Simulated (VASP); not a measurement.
OSZICAR of a VASP run on PbI$_{2}$ (space group P-3m1):

File OSZICAR:
```
...
DAV:   5    -0.791873417043E+01    0.39331E-05   -0.16423E-04   398   0.104E-01    0.141E-02
DAV:   6    -0.791873594818E+01   -0.17777E-05   -0.91764E-06   354   0.213E-02    0.686E-03
DAV:   7    -0.791873542724E+01    0.52094E-06   -0.10546E-06   252   0.732E-03
   7 F= -.79187354E+01 E0= -.79187354E+01  d E =-.239721E-01
       N       E                     dE             d eps       ncg     rms          rms(c)
DAV:   1    -0.809341777084E+01   -0.17468E+00   -0.80545E+00   340   0.315E+01    0.210E+00
DAV:   2    -0.796634253010E+01    0.12708E+00   -0.34090E-01   356   0.688E+00    0.969E-01
DAV:   3    -0.792715201704E+01    0.39191E-01   -0.12146E-01   402   0.406E+00    0.333E-01
DAV:   4    -0.792627005087E+01    0.88197E-03   -0.36250E-03   376   0.436E-01    0.249E-01
DAV:   5    -0.792586518157E+01    0.40487E-03   -0.19273E-03   408   0.459E-01    0.549E-02
DAV:   6    -0.792594189212E+01   -0.76711E-04   -0.16909E-04   332   0.110E-01    0.208E-02
DAV:   7    -0.792596982678E+01   -0.27935E-04   -0.19703E-05   336   0.437E-02    0.461E-03
DAV:   8    -0.792597548729E+01   -0.56605E-05   -0.48383E-06   274   0.163E-02    0.243E-03
DAV:   9    -0.792597743231E+01   -0.19450E-05   -0.21094E-06   268   0.102E-02    0.134E-03
DAV:  10    -0.792597727750E+01    0.15481E-06   -0.15596E-07   202   0.426E-03
   8 F= -.79259773E+01 E0= -.79259773E+01  d E =-.724185E-02
       N       E                     dE             d eps       ncg     rms          rms(c)
DAV:   1    -0.869370022461E+01   -0.76772E+00   -0.37664E+01   336   0.691E+01    0.446E+00
DAV:   2    -0.812807663372E+01    0.56562E+00   -0.15158E+00   344   0.144E+01    0.212E+00
DAV:   3    -0.794218484671E+01    0.18589E+00   -0.52382E-01   402   0.827E+00    0.666E-01
DAV:   4    -0.793533290014E+01    0.68519E-02   -0.17907E-02   414   0.866E-01    0.560E-01
DAV:   5    -0.793277836801E+01    0.25545E-02   -0.91005E-03   398   0.703E-01    0.134E-01
DAV:   6    -0.793310707977E+01   -0.32871E-03   -0.10069E-03   340   0.272E-01    0.577E-02
DAV:   7    -0.793330206346E+01   -0.19498E-03   -0.12299E-04   324   0.965E-02    0.110E-02
DAV:   8    -0.793333250708E+01   -0.30444E-04   -0.51061E-05   336   0.514E-02    0.100E-02
DAV:   9    -0.793333677842E+01   -0.42713E-05   -0.46156E-06   266   0.169E-02    0.535E-03
DAV:  10    -0.793333677371E+01    0.47144E-08   -0.78233E-07   260   0.954E-03
   9 F= -.79333368E+01 E0= -.79333368E+01  d E =-.146013E-01
       N       E                     dE             d eps       ncg     rms          rms(c)
DAV:   1    -0.794798617718E+01   -0.14649E-01   -0.10503E+00   324   0.763E+00    0.639E-01
DAV:   2    -0.794169779726E+01    0.62884E-02   -0.37011E-02   330   0.177E+00    0.308E-01
DAV:   3    -0.793789992288E+01    0.37979E-02   -0.55602E-03   426   0.732E-01    0.156E-01
DAV:   4    -0.793715002409E+01    0.74990E-03   -0.15567E-03   448   0.379E-01    0.565E-02
DAV:   5    -0.793714867011E+01    0.13540E-05   -0.16592E-04   408   0.118E-01    0.214E-02
DAV:   6    -0.793715454693E+01   -0.58768E-05   -0.15453E-05   358   0.260E-02    0.866E-03
DAV:   7    -0.793715843334E+01   -0.38864E-05   -0.52032E-06   312   0.204E-02    0.305E-03
DAV:   8    -0.793715864630E+01   -0.21296E-06   -0.90549E-07   204   0.662E-03
  10 F= -.79371586E+01 E0= -.79371586E+01  d E =-.382187E-02
       N       E                     dE             d eps       ncg     rms          rms(c)
DAV:   1    -0.803801338397E+01   -0.10085E+00   -0.92443E+00   324   0.227E+01    0.193E+00
DAV:   2    -0.798546860212E+01    0.52545E-01   -0.33001E-01   338   0.537E+00    0.918E-01
DAV:   3    -0.795332994922E+01    0.32139E-01   -0.41671E-02   424   0.198E+00    0.483E-01
DAV:   4    -0.794506572278E+01    0.82642E-02   -0.16819E-02   446   0.971E-01    0.175E-01
DAV:   5    -0.794513085243E+01   -0.65130E-04   -0.13330E-03   332   0.365E-01    0.603E-02
DAV:   6    -0.794519068976E+01   -0.59837E-04   -0.18862E-04   358   0.978E-02    0.288E-02
DAV:   7    -0.794522434989E+01   -0.33660E-04   -0.69249E-05   340   0.712E-02    0.107E-02
DAV:   8    -0.794522541316E+01   -0.10633E-05   -0.94390E-06   392   0.185E-02    0.626E-03
DAV:   9    -0.794522593479E+01   -0.52162E-06   -0.48636E-06   252   0.125E-02
  11 F= -.79452259E+01 E0= -.79452259E+01  d E =-.118892E-01
       N       E                     dE             d eps       ncg     rms          rms(c)
DAV:   1    -0.826932379736E+01   -0.32410E+00   -0.35192E+01   324   0.441E+01    0.401E+00
DAV:   2    -0.809415795157E+01    0.17517E+00   -0.13372E+00   336   0.108E+01    0.182E+00
DAV:   3    -0.798308986190E+01    0.11107E+00   -0.11788E-01   370   0.335E+00    0.105E+00
DAV:   4    -0.793887456973E+01    0.44215E-01   -0.91387E-02   438   0.230E+00    0.381E-01
DAV:   5    -0.793954133947E+01   -0.66677E-03   -0.57210E-03   342   0.628E-01    0.167E-01
DAV:   6    -0.793997302421E+01   -0.43168E-03   -0.15739E-03   380   0.311E-01    0.546E-02
DAV:   7    -0.794014827710E+01   -0.17525E-03   -0.33259E-04   344   0.130E-01    0.251E-02
DAV:   8    -0.794016156506E+01   -0.13288E-04   -0.19206E-04   358   0.925E-02    0.147E-02
DAV:   9    -0.794016105046E+01    0.51460E-06   -0.15154E-05   380   0.318E-02    0.475E-03
DAV:  10    -0.794016040889E+01    0.64157E-06   -0.20176E-06   270   0.103E-02
  12 F= -.79401604E+01 E0= -.79401604E+01  d E =-.682364E-02
       N       E                     dE             d eps       ncg     rms          rms(c)
DAV:   1    -0.811175640870E+01   -0.17160E+00   -0.17445E+01   324   0.287E+01    0.264E+00
DAV:   2    -0.802214243038E+01    0.89614E-01   -0.68893E-01   344   0.752E+00    0.122E+00
DAV:   3    -0.796430385382E+01    0.57839E-01   -0.87195E-02   410   0.261E+00    0.699E-01
DAV:   4    -0.794915902553E+01    0.15145E-01   -0.31668E-02   430   0.115E+00    0.231E-01
DAV:   5    -0.794753486582E+01    0.16242E-02   -0.29814E-03   404   0.392E-01    0.109E-01
DAV:   6    -0.794724394774E+01    0.29092E-03   -0.32006E-04   402   0.109E-01    0.503E-02
DAV:   7    -0.794712079988E+01    0.12315E-03   -0.16744E-04   350   0.875E-02    0.130E-02
DAV:   8    -0.794711815537E+01    0.26445E-05   -0.28456E-05   396   0.283E-02    0.105E-02
DAV:   9    -0.794711883539E+01   -0.68002E-06   -0.76114E-06   272   0.172E-02
  13 F= -.79471188E+01 E0= -.79471188E+01  d E =-.137821E-01
       N       E                     dE             d eps       ncg     rms          rms(c)
DAV:   1    -0.794873783495E+01   -0.16197E-02   -0.15941E-01   324   0.287E+00    0.248E-01
DAV:   2    -0.794787902342E+01    0.85881E-03   -0.58406E-03   334   0.723E-01    0.117E-01
DAV:   3    -0.794733091094E+01    0.54811E-03   -0.76243E-04   384   0.298E-01    0.622E-02
DAV:   4    -0.794719789955E+01    0.13301E-03   -0.29037E-04   428   0.183E-01    0.215E-02
DAV:   5    -0.794719174634E+01    0.61532E-05   -0.31615E-05   356   0.480E-02    0.872E-03
DAV:   6    -0.794719090394E+01    0.84240E-06   -0.33489E-06   328   0.121E-02
  14 F= -.79471909E+01 E0= -.79471909E+01  d E =-.138541E-01
       N       E                     dE             d eps       ncg     rms          rms(c)
DAV:   1    -0.794733414475E+01   -0.14240E-03   -0.15079E-02   324   0.881E-01    0.763E-02
DAV:   2    -0.794725275296E+01    0.81392E-04   -0.55448E-04   336   0.247E-01    0.360E-02
DAV:   3    -0.794720048589E+01    0.52267E-04   -0.81726E-05   378   0.977E-02    0.192E-02
DAV:   4    -0.794718720933E+01    0.13277E-04   -0.27951E-05   432   0.467E-02    0.654E-03
DAV:   5    -0.794718608061E+01    0.11287E-05   -0.22262E-06   256   0.128E-02    0.258E-03
DAV:   6    -0.794718603197E+01    0.48648E-07   -0.63608E-07   206   0.797E-03
  15 F= -.79471860E+01 E0= -.79471860E+01  d E =-.138493E-01
       N       E                     dE             d eps       ncg     rms          rms(c)
DAV:   1    -0.794746956287E+01   -0.28348E-03   -0.12392E-02   328   0.116E+00    0.757E-02
DAV:   2    -0.794731462104E+01    0.15494E-03   -0.57470E-04   342   0.266E-01    0.321E-02
DAV:   3    -0.794727499647E+01    0.39625E-04   -0.14506E-04   406   0.137E-01    0.121E-02
DAV:   4    -0.794727511550E+01   -0.11904E-06   -0.31574E-06   382   0.115E-02
  16 F= -.79472751E+01 E0= -.79472751E+01  d E =-.890835E-04
       N       E                     dE             d eps       ncg     rms          rms(c)
DAV:   1    -0.794926652785E+01   -0.19915E-02   -0.11108E-01   328   0.349E+00    0.228E-01
DAV:   2    -0.794786482491E+01    0.14017E-02   -0.51834E-03   342   0.801E-01    0.959E-02
DAV:   3    -0.794750513889E+01    0.35969E-03   -0.13182E-03   398   0.413E-01    0.366E-02
DAV:   4    -0.794750260991E+01    0.25290E-05   -0.29764E-05   426   0.351E-02    0.287E-02
DAV:   5    -0.794750059654E+01    0.20134E-05   -0.19183E-05   350   0.277E-02    0.632E-03
DAV:   6    -0.794750066648E+01   -0.69935E-07   -0.13282E-06   260   0.781E-03
  17 F= -.79475007E+01 E0= -.79475007E+01  d E =-.314635E-03
       N       E                     dE             d eps       ncg     rms          rms(c)
DAV:   1    -0.795482892721E+01   -0.73283E-02   -0.44787E-01   328   0.699E+00    0.459E-01
DAV:   2    -0.794922090860E+01    0.56080E-02   -0.20995E-02   342   0.161E+00    0.192E-01
DAV:   3    -0.794778631532E+01    0.14346E-02   -0.52599E-03   390   0.829E-01    0.730E-02
DAV:   4    -0.794777353413E+01    0.12781E-04   -0.12026E-04   418   0.706E-02    0.565E-02
DAV:   5    -0.794776026241E+01    0.13272E-04   -0.78189E-05   358   0.575E-02    0.121E-02
DAV:   6    -0.794776020924E+01    0.53172E-07   -0.57763E-06   396   0.150E-02
  18 F= -.79477602E+01 E0= -.79477602E+01  d E =-.574177E-03
```

Which electronic solver shows in the log?

It is blocked Davidson (ALGO = Normal, or the opening steps of other solvers). The INCAR had ALGO = Normal.

Can the final energy be trusted as converged?

Self-consistency was reached. It stopped with EDIFF = 1E-6, NELM = 100, NSW = 50 and EDIFFG = -0.01 after 18 ionic steps (revPBE GGA, plane waves, VASP's PBE PAW potentials (set 64)). That makes it converged for these settings, not a sound geometry: revPBE lacks the dispersion that binds PbI$_{2}$'s layers, and c grew from 7.34 to 8.40 Å, leaving the layers too far apart. At this cut-off (300 eV) the stress also carries a Pulay error, which by itself pulls relaxed volumes low. Energy and stress use the plane-wave basis of the starting cell.

The structure comes from a computed database's PbI2 entry; how it stands against other phases isn't given here. This run relaxes it. Symmetry was kept, so distortions that lower it aren't found. The run is one of a series of settings (EDIFFG = -0.01, IBRION = 2, ISIF = 3, NSW = 50 against the base run), some of them coarse on purpose.
